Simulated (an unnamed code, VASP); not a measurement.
# Ti2CO2 (twisted Ti2CO2 MXene bilayer, 38.21 deg) in two plane-wave programs, part 2 of 2

Aim: how closely do two programs agree when they are given the same cell, functional and k mesh? The cell is taken from a series of runs on this material, whose earlier steps may have relaxed, scaled, displaced or heated it; both programs get it as it stands.

VASP 6.6.1 and the unnamed code.

So far: Starting point; the unnamed code: single point, PBE with D4.

**3. VASP: single point, PBE with D4**

Level of this step: PBE with D4, no spin polarisation; plane waves and PAW (C, Ti_sv, O) (VASP).

The same cell, functional, mesh and smearing now go to VASP, with its own data sets.

Lines of VASP's logs that name or quote its potential files are left out.

INCAR

```
SYSTEM = Ti2CO2
PREC = Accurate
ENCUT = 520
EDIFF = 1E-06
NELM = 120
ISMEAR = 0
SIGMA = 0.05
LREAL = Auto
ALGO = Normal
GGA = PE
IVDW = 13
NBANDS = 336
LASPH = .TRUE.
LORBIT = 11
LWAVE = .FALSE.
LCHARG = .FALSE.
ISIF = 2
GGA_COMPAT = .FALSE.
EFERMI = MIDGAP
KPAR = 4
```

POSCAR

```
Ti2CO2
1.0
    8.0166000000      0.0000000000      0.0000000000
   -4.0083000000      6.9425800000      0.0000000000
    0.0000000000      0.0000000000     23.8000000000
C Ti O
14 28 28
Direct
    0.9976700000      0.9994300000      0.3456400000
    0.1425300000      0.4319100000      0.3451300000
    0.2865000000      0.8577500000      0.3450400000
    0.4296200000      0.2861700000      0.3459500000
    0.5711600000      0.7140800000      0.3458000000
    0.7165900000      0.1442700000      0.3454000000
    0.8594700000      0.5716800000      0.3451800000
    0.9993200000      0.5573200000      0.6547100000
    0.8546100000      0.8424300000      0.6543300000
    0.5697700000      0.4147300000      0.6541000000
    0.7122400000      0.1274900000      0.6538900000
    0.4276700000      0.7027300000      0.6542500000
    0.1412600000      0.2715600000      0.6542100000
    0.2819500000      0.9835500000      0.6540200000
    0.1883500000      0.2373000000      0.3999500000
    0.2387400000      0.0469900000      0.2905300000
    0.3335400000      0.6644300000      0.4006200000
    0.3802700000      0.4750200000      0.2905900000
    0.4743700000      0.0960800000      0.4004200000
    0.5233800000      0.9072200000      0.2902900000
    0.6182300000      0.5247300000      0.3999900000
    0.6646200000      0.3335500000      0.2909200000
    0.7615500000      0.9526700000      0.4001100000
    0.8107400000      0.7619400000      0.2906700000
    0.9059200000      0.3788600000      0.4003300000
    0.9545600000      0.1912700000      0.2904800000
    0.0468300000      0.8083000000      0.4007800000
    0.0958300000      0.6205800000      0.2897600000
    0.7636700000      0.3709100000      0.7093300000
    0.8095000000      0.6043100000      0.5991100000
    0.6160300000      0.6535100000      0.7093600000
    0.6657000000      0.8888000000      0.5997200000
    0.3336200000      0.2248200000      0.7095200000
    0.3793700000      0.4608700000      0.5988300000
    0.4733700000      0.9382500000      0.7104800000
    0.5231400000      0.1769500000      0.5991800000
    0.1873900000      0.5110500000      0.7099100000
    0.2364300000      0.7475300000      0.5991900000
    0.9032400000      0.0791300000      0.7103200000
    0.9512500000      0.3179700000      0.6001300000
    0.0459500000      0.7956800000      0.7098600000
    0.0925100000      0.0323400000      0.5996200000
    0.2390700000      0.0497800000      0.4386100000
    0.1934900000      0.2384900000      0.2519300000
    0.3782600000      0.4739200000      0.4383200000
    0.3334500000      0.6664300000      0.2514600000
    0.5224500000      0.9053400000      0.4390800000
    0.4764100000      0.0944500000      0.2520200000
    0.6667700000      0.3307500000      0.4383200000
    0.6216600000      0.5243500000      0.2528200000
    0.8080500000      0.7623700000      0.4389600000
    0.7624100000      0.9521200000      0.2522400000
    0.9530300000      0.1886700000      0.4382200000
    0.9064700000      0.3817800000      0.2519500000
    0.0954300000      0.6173300000      0.4388200000
    0.0462500000      0.8099500000      0.2518300000
    0.8058200000      0.6055000000      0.7476400000
    0.7603700000      0.3687200000      0.5614200000
    0.6660200000      0.8924700000      0.7477100000
    0.6181600000      0.6546000000      0.5608900000
    0.3802700000      0.4611000000      0.7479900000
    0.3330100000      0.2252700000      0.5610700000
    0.5221400000      0.1771200000      0.7481800000
    0.4753300000      0.9386600000      0.5609000000
    0.2382800000      0.7494500000      0.7477100000
    0.1870200000      0.5098200000      0.5613400000
    0.9521700000      0.3216700000      0.7481800000
    0.9013400000      0.0816600000      0.5608400000
    0.0943000000      0.0314100000      0.7482700000
    0.0448500000      0.7952900000      0.5615300000
```

KPOINTS

```
Automatic mesh
0
Gamma
3 3 1
0 0 0
```

Potentials, in the order of the species: C, Ti_sv and O (PBE family, release 64).

Launch:

```
$ mpirun -np 8 vasp_std
```

Numbers of over 12 decimals in the logs are rounded to 6 here.

Log:

```text
[banner, memory and clock lines left out]
running    8 mpi-ranks, on    1 nodes
[...]
|                                                                             |
|           W    W    AA    RRRRR   N    N  II  N    N   GGGG   !!!           |
|           W    W   A  A   R    R  NN   N  II  NN   N  G    G  !!!           |
|           W    W  A    A  R    R  N N  N  II  N N  N  G       !!!           |
|           W WW W  AAAAAA  RRRRR   N  N N  II  N  N N  G  GGG   !            |
|           WW  WW  A    A  R   R   N   NN  II  N   NN  G    G                |
|           W    W  A    A  R    R  N    N  II  N    N   GGGG   !!!           |
|                                                                             |
|     For optimal performance we recommend to set                             |
|       NCORE = 2 up to number-of-cores-per-socket                            |
|     NCORE specifies how many cores store one orbital (NPAR=cpu/NCORE).      |
|     This setting can greatly improve the performance of VASP for DFT.       |
|     The default, NCORE=1 might be grossly inefficient on modern             |
|     multi-core architectures or massively parallel machines. Do your        |
|     Unfortunately you need to use the default for GW and RPA                |
|     calculations (for HF NCORE is supported but not extensively tested      |
|     yet).                                                                   |
|                                                                             |

 LDA part: xc-table for (Slater+PW92), standard interpolation
 POSCAR, INCAR and KPOINTS ok, starting setup
[...]
entering main loop
       N       E                     dE             d eps       ncg     rms          rms(c)
DAV:   1     0.904273017030E+04    0.90427E+04   -0.27876E+05  3440   0.180E+03
DAV:   2     0.118341106255E+04   -0.78593E+04   -0.75722E+04  3360   0.578E+02
DAV:   3    -0.610160984156E+03   -0.17936E+04   -0.17361E+04  4736   0.241E+02
DAV:   4    -0.810725955143E+03   -0.20056E+03   -0.19977E+03  4840   0.797E+01
[...]
DAV:  29    -0.630285974339E+03   -0.22714E-05   -0.17827E-07  1960   0.104E-03    0.355E-04
DAV:  30    -0.630285975692E+03   -0.13532E-05   -0.11903E-07  1960   0.762E-04    0.259E-04
DAV:  31    -0.630285975976E+03   -0.28365E-06   -0.43466E-08  1928   0.586E-04
   1 F= -.64344130E+03 E0= -.64344130E+03  d E =-.653492E-07
```

Parts of OUTCAR (step 3):

```text
 POSITION                                       TOTAL-FORCE (eV/Angst)
 -----------------------------------------------------------------------------------
      3.99191      6.93862      8.22623         0.329905      0.079712     -0.077631
     -0.58862      2.99857      8.21409         0.357026     -0.335922      0.016288
     -1.14136      5.95500      8.21195        -0.130474      0.021909      0.051862
      2.29704      1.98676      8.23361        -0.114550     -0.025046     -0.313068
      1.71651      4.95756      8.23004         0.007868     -0.054390     -0.019269
      5.16634      1.00161      8.22052        -0.116395     -0.131035     -0.074758
      4.59856      3.96893      8.21528        -0.216359      0.058965      0.204883
      5.77724      3.86924     15.58210        -0.135975      0.019861      0.110200
      3.47435      5.84864     15.57305         0.100387      0.140010      0.189704
      2.90526      2.87930     15.56758        -0.024538      0.007513      0.122815
      5.19873      0.88511     15.56258        -0.006657      0.223709      0.374095
      0.61171      4.87876     15.57115        -0.005233     -0.245257      0.180476
      0.04393      1.88533     15.57020        -0.008360      0.008082      0.134358
     -1.68208      6.82837     15.56568         0.020703      0.224691      0.207731
[...]
-----------------------------------------------------------------------------------
    total drift:                                0.044594     -0.014864     -0.008294

  FREE ENERGIE OF THE ION-ELECTRON SYSTEM (eV)
  ---------------------------------------------------
  free  energy   TOTEN  =      -643.4413042727 eV

  energy  without entropy=     -643.4413042073  energy(sigma->0) =     -643.44130424
```

**4. Differences**

Known differences besides the potentials themselves: the cutoff is 420 eV in the unnamed code and 520 eV in VASP (PREC = Accurate, projectors in real space). Total energies have different zeros and are not compared.

The two programs side by side:

```tsv
quantity	unnamed code	VASP	difference
gap on the k mesh (eV)	0.356	0.350	+0.006
```

Forces on 10 of the 70 atoms, those with the largest forces and the largest differences (eV/Å; atoms numbered as in POSCAR):

```tsv
atom	unnamed code x, y, z	VASP x, y, z
C2	0.364, -0.334, 0.012	0.357, -0.336, 0.016
Ti22	0.510, 0.124, -0.050	0.518, 0.115, -0.029
Ti29	-0.137, -0.409, -0.089	-0.135, -0.415, -0.127
Ti35	0.158, 0.303, -0.456	0.161, 0.308, -0.491
Ti37	0.373, -0.221, -0.223	0.381, -0.228, -0.269
Ti39	-0.085, 0.257, -0.314	-0.090, 0.270, -0.342
O47	0.103, -0.073, -0.457	0.101, -0.076, -0.407
O48	-0.099, 0.116, 0.183	-0.102, 0.123, 0.124
O53	-0.061, 0.172, -0.045	-0.064, 0.168, 0.014
O65	-0.142, -0.109, 0.034	-0.149, -0.111, 0.094
```

The forces differ by 24 meV/Å r.m.s., which is 14.2 % of the r.m.s. force of 0.172 eV/Å (both taken over all components). A gap on the mesh is an upper bound, since the band edges may lie between its points. Where the cell holds vacuum, a pressure given here is an average over it and none of the material.

**5. Results**

- r.m.s. force difference (single point, PBE with D4): 24 meV/Å

What this shows: The r.m.s. force difference is 24 meV/Å (single point, PBE with D4), beyond the 12 meV/Å picked in this series as the mark of a large difference. What causes the difference of the single point, PBE with D4 pair stays open here. How closely two codes agree says nothing of how well the functional describes the real material.

[Lines on the potential files, build, host, timing and source positions are cut from VASP's logs without a mark.]

[Logs are printed without paths, hosts, clocks, repeated set-up lines and the standing remarks that a program may print on its own settings, such as how far it seeks lower states.]

[Hosts, paths, dates, database ids (printed as entryN), source tags and the programs' standing remarks are cut or masked in the printed files.]

[VASP runs that did not converge can be left out without a line of their own.]
